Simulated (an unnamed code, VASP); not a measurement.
# Cross-check of Zr2CO2 (Zr2CO2 MXene, 4 layers) between VASP and the unnamed code

Wanted: the spread between two codes on one cell, functional and k mesh. The cell is taken from a series of runs on this material, whose earlier steps may have relaxed, scaled, displaced or heated it; both programs get it as it stands.

Method: plane waves, with VASP 6.6.1 beside it; PBE with D3(BJ), in the unnamed code.

**1. Set-up**

The cell holds 20 atoms: 4 C, 8 Zr and 8 O. Its edges and angles: a = 6.752 Å, b = 6.752 Å, c = 40.780 Å, α = 90.0°, β = 90.0°, γ = 120.0°. It derives from Zr2CO2 (Zr2CO2 MXene). As first built, before any earlier steps moved the atoms or strained the cell (in the runner's words): 4 layers of Zr2CO2 MXene (a = 3.31 A), 2 x 2 cells, biaxial strain +2 %, every second layer slid by 0.833 of a1 + 2 a2; facing atoms 2.84, 2.72, 2.82 A apart;. Vacuum lies along c.

**2. The unnamed code: single point, PBE with D3(BJ), pair 1**

The unnamed code runs on its default PAW (the set named soft_2) files.

With cell and atoms fixed, the geometry can't cause a difference; cores, projectors, grids and the points listed under the comparison can.

input.yaml

```yaml
crystal:
  lattice:
    - [6.7524, 0.0, 0.0]
    - [-3.3762, 5.84775, 0.0]
    - [0.0, 0.0, 40.78]
  atoms:
    - { symbol: C, position: [0.4587, 0.91703, 0.72053] }
    - { symbol: Zr, position: [0.62527, 0.25018, 0.75437] }
    - { symbol: Zr, position: [0.79195, 0.08351, 0.68666] }
    - { symbol: O, position: [0.79206, 0.08365, 0.776] }
    - { symbol: O, position: [0.62529, 0.2502, 0.66643] }
    - { symbol: C, position: [0.45867, 0.41695, 0.72053] }
    - { symbol: Zr, position: [0.62535, 0.75023, 0.7544] }
    - { symbol: Zr, position: [0.79197, 0.58356, 0.68667] }
    - { symbol: O, position: [0.79209, 0.5837, 0.77601] }
    - { symbol: O, position: [0.62546, 0.75042, 0.66644] }
    - { symbol: C, position: [0.95865, 0.91697, 0.72054] }
    - { symbol: Zr, position: [0.12537, 0.25035, 0.75438] }
    - { symbol: Zr, position: [0.292, 0.08354, 0.68667] }
    - { symbol: O, position: [0.29195, 0.0836, 0.77598] }
    - { symbol: O, position: [0.12523, 0.25008, 0.66644] }
    - { symbol: C, position: [0.95866, 0.41697, 0.72053] }
    - { symbol: Zr, position: [0.12529, 0.75011, 0.75438] }
    - { symbol: Zr, position: [0.29195, 0.58352, 0.68666] }
    - { symbol: O, position: [0.29198, 0.58365, 0.77602] }
    - { symbol: O, position: [0.12533, 0.75043, 0.66644] }
kpoints:
  mp_grid: { grid: [3, 3, 1] }
hamiltonian:
  xc: pbe
  dispersion: d3bj
scf:
  occupations: { method: fermi_dirac, width: 0.05 }
output:
  forces: true
  eigenvalues: true
  write_density: true
  write_potential: true
  volumetric_format: npy
```

Run with:

```bash
$ dft run input.yaml --threads 4 --pin off --max-ram 15872MiB --backend cpu --events-out ev --progress --plain --runs-dir out
```

Numbers of over 12 decimals in the logs are rounded to 6 here.

What it wrote:

```text
Engine: dft, aarch64-unknown-linux-gnu
Pseudopotentials: kind: paw
Pseudopotential: C, paw, valence charge 4, recommended cutoff 420 eV (normal), C.paw
Pseudopotential: Zr, paw, valence charge 12, recommended cutoff 420 eV (normal), Zr.paw
Pseudopotential: O, paw, valence charge 6, recommended cutoff 420 eV (normal), O.paw
Functional definition: PBE
  parameter kappa = 0.804
  parameter beta = 0.066725
  exchange = pbe_x(kappa = kappa, mu = beta*pi^2/3)
  correlation = pbe_c(beta = beta)
Crystal: 20 atoms, lattice volume = 1610.253 Å³
Basis set: ecut = 420 eV, 31517 PW (Γ), exchange–correlation on 96×96×576 points (8 copies of the dense FFT grid, shifted against one another)
Bands: 100, of which v1, the nominal top of the filled ones, is band 80 counted from 1 (79 counted from 0)
Symmetry: 1 space group operations
Space group: P1 (ITA 1), of the structure as read, at distance tolerance 1.2e-4 Å
k-points: 5 of 9 (time reversal used)
Non-local potential: C, projectors of the file, l = 0: 2, l = 1: 2, l = 2: 1
Non-local potential: Zr, projectors of the file, l = 0: 3, l = 1: 2, l = 2: 2, l = 3: 2
Non-local potential: O, projectors of the file, l = 0: 2, l = 1: 2, l = 2: 1
PAW form: soft (Blöchl's): semilocal exchange-correlation on the pseudo side does not see the compensation charge
PAW one-centre angular grid: C, 110 points (default); XC on 64 Gauss nodes
PAW one-centre angular grid: Zr, 590 points (default); XC on 64 Gauss nodes
PAW one-centre angular grid: O, 110 points (default); XC on 64 Gauss nodes
Initial density: superposition of atomic densities (neutral atoms: chi_scale 0, normalization atom), corrected by the library's trained network
Initial wavefunctions: pseudopotential atomic-orbital guess
Functional: x = pbe(κ = 0.804, μ = 0.219515), c = pbe(β = 0.066725)
SCF iter   1: F=—  HF=-39042.153038 eV  |F-HF|=—  |Δ(HF+E_count)|=         —  Δρ=2.08e-3  dr2=9.27e-2  ethr=1.77e-3  ⟨swp⟩=7.6  Hψ=2275  notcnv=0  defer=7
preconditioner: auto → Resta (q_TF=auto, 1.857 Å⁻¹)  ε∞=1.9  [insulator: Δε(μ)=1.222 eV  Ē_g=9.342 eV  σ=0.050 eV  W_gap=1.00  n_scr=138 (ndim 8)  ℏωp=9.1 eV  f_vac=0.811  D(μ)=0.00/eV (n_scr^D=0)  ε∞_Penn≈1.9  vacuum switching on, ρ_ref=6.3e-3 e/Å³]
SCF iter   2: F=—  HF=-39042.145660 eV  |F-HF|=—  |Δ(HF+E_count)|=   7.38e-3  Δρ=1.33e-3  dr2=4.39e-2  ethr=5.79e-5  ⟨swp⟩=2.0  Hψ=822  notcnv=0  defer=53
SCF iter   3: F=—  HF=-39042.140437 eV  |F-HF|=—  |Δ(HF+E_count)|=   5.22e-3  Δρ=6.21e-4  dr2=6.93e-3  ethr=2.74e-5  ⟨swp⟩=2.0  Hψ=686  notcnv=0  defer=53
SCF iter   4: F=—  HF=-39042.143294 eV  |F-HF|=—  |Δ(HF+E_count)|=   2.86e-3  Δρ=4.02e-4  dr2=1.04e-2  ethr=4.33e-6  ⟨swp⟩=2.2  Hψ=681  notcnv=0  defer=53
SCF iter   5: F=—  HF=-39042.143294 eV  |F-HF|=—  |Δ(HF+E_count)|=   1.41e-7  Δρ=9.25e-5  dr2=1.14e-4  ethr=4.33e-6  ⟨swp⟩=2.0  Hψ=604  notcnv=0  defer=53
SCF iter   6: F=—  HF=-39042.143420 eV  |F-HF|=—  |Δ(HF+E_count)|=   1.26e-4  Δρ=4.85e-5  dr2=2.13e-5  ethr=7.15e-8  ⟨swp⟩=2.8  Hψ=870  notcnv=0  defer=53
SCF iter   7: F=—  HF=-39042.143398 eV  |F-HF|=—  |Δ(HF+E_count)|=   2.20e-5  Δρ=1.44e-5  dr2=2.60e-6  ethr=1.33e-8  ⟨swp⟩=3.0  Hψ=1020  notcnv=0  defer=47
SCF iter   8: F=—  HF=-39042.143399 eV  |F-HF|=—  |Δ(HF+E_count)|=   9.40e-7  Δρ=3.97e-6  dr2=2.26e-7  ethr=1.63e-9  ⟨swp⟩=2.0  Hψ=637  notcnv=0  defer=47
SCF iter   9: F=—  HF=-39042.143399 eV  |F-HF|=—  |Δ(HF+E_count)|=   3.64e-7  Δρ=2.47e-6  dr2=1.08e-7  ethr=6.25e-11  ⟨swp⟩=24.2  Hψ=4505  notcnv=0
SCF iter  10: F=-39042.143399 eV  HF=-39042.143399 eV  |F-HF|=9.66e-9  |Δ(HF+E_count)|=   1.41e-8  Δρ=4.30e-7  dr2=2.14e-9  ethr=6.25e-11  ⟨swp⟩=10.0  Hψ=3357  notcnv=0
SCF 1 converged in 10 iterations: F = -39042.143399 eV  dr2 = 2.14e-9
  greatest PAW one-centre occupation: 0.995 electrons in one spin orbital (limit 2), on the Zr atom at site 12 (counted from 0), in its partial waves of l = 0
WARN: The output density's exchange-correlation potential varies sharply where the density is thin. Do not read a vacuum level from v_tot or v_xc, or from such a field of the output density. On a cell that repeats whose density bears no net charge and no dipole along the vacuum's axis use v_es (v_loc + v_h of the components); under efield.dipole_correction with no amplitude use v_es + v_field, which holds any externa [...]
SCF converged after 10 iterations
Free energy (F): -39042.143399 eV
Harris-Foulkes:  -39042.143399 eV  (|F-HF|=9.66e-9)
Internal energy: -39042.143393 eV  (E = F + TS)
E sigma→0 (E₀):  -39042.143396 eV
Entropy (-TS):   -0.000007 eV (-0.000 meV/atom)
Fermi energy:    -1.604349 eV
--- Per-component energies (eV) ---
  E_band       = -3032.844687
  E_kinetic    = 4416.779177
  E_local      = -300437.773533  (includes V_loc(G=0)·N_el)
  E_nonlocal   = 1101.545496
  E_hartree    = 147677.531715
  E_xc         = -2084.517959
  E_vxc        = -2529.636216  (∫ρ·V_xc dr)
  E_paw        = -25281.086351  (= ΣΔE_a)
  E_vpaw       = -938.840289  (= ΣTr[D̂ρ^β])
  E_aug_tail   = 0.019691  (compensation charges beyond the density's cutoff)
  E_ewald      = 135569.383671
  E_disp       = -4.025300  (pairwise vdW)
  E_smearing   = -0.000007  (= −TS)
  E_closure    = 0.000000  (closes the sum)
  Σ components = -39042.143399   (vs F -39042.143399, Δ=0.00e0)
--- Forces (eV/Å), atoms counted from 1 ---
  atom   1  C      0.00180006    -0.00801260     0.07566764
  atom   2  Zr    -0.00036483    -0.00062198     0.02717783
  atom   3  Zr     0.00125431     0.00124765     0.59074812
  atom   4  O     -0.00409201    -0.00019028     0.00931744
  atom   5  O      0.00028505     0.00623750    -0.68847585
  atom   6  C     -0.00232595     0.00567978     0.07381375
  atom   7  Zr     0.00550359     0.00809633     0.01467626
  atom   8  Zr     0.00017785     0.00340046     0.58649183
  atom   9  O     -0.00339906    -0.00742679     0.00678865
  atom  10  O     -0.00672055    -0.01293380    -0.69314131
  atom  11  C     -0.00103360    -0.00466798     0.07197356
  atom  12  Zr     0.00164012    -0.01484787     0.02178611
  atom  13  Zr    -0.00320483    -0.00037738     0.58638955
  atom  14  O      0.00390442     0.00257631     0.01430652
  atom  15  O      0.00023472     0.01473195    -0.69193632
  atom  16  C      0.00362202     0.00408346     0.07192409
  atom  17  Zr    -0.00836171     0.01403815     0.02137087
  atom  18  Zr     0.00036067     0.00376792     0.58783107
  atom  19  O      0.00350853    -0.00192034     0.00522669
  atom  20  O      0.00721097    -0.01286025    -0.69197400
  max |Σ_I F_I| component: 3.75e-5 eV/Å
--- Band table (eV; the first three rows and the last of 5) ---
  k-point 0: bands = [... 76 lower, -3.3220, -3.2300, -2.1729, -2.1726, -1.0074, -1.0071, -1.0062, -0.4863, ... 16 higher]
  k-point 1: bands = [... 76 lower, -3.3533, -3.3260, -2.9149, -2.8905, -0.8890, -0.6500, -0.4814, -0.4785, ... 16 higher]
  k-point 2: bands = [... 76 lower, -3.3533, -3.3261, -2.9148, -2.8905, -0.8891, -0.6500, -0.4808, -0.4792, ... 16 higher]
  k-point 4: bands = [... 76 lower, -3.3534, -3.3261, -2.9148, -2.8905, -0.8891, -0.6501, -0.4808, -0.4792, ... 16 higher]
```

Wall time 40 s (4 threads of Arm Neoverse V1, shared host); peak memory 3.3 GiB.

(Continued in part 2 of 3.)

[Lines on the potential files, build, host, timing and source positions are cut from VASP's logs without a mark.]

[Logs are printed without paths, hosts, clocks, repeated set-up lines and the standing remarks that a program may print on its own settings, such as how far it seeks lower states.]

[Hosts, paths, dates, database ids (printed as entryN), source tags and the programs' standing remarks are cut or masked in the printed files.]

[VASP runs that did not converge can be left out without a line of their own.]
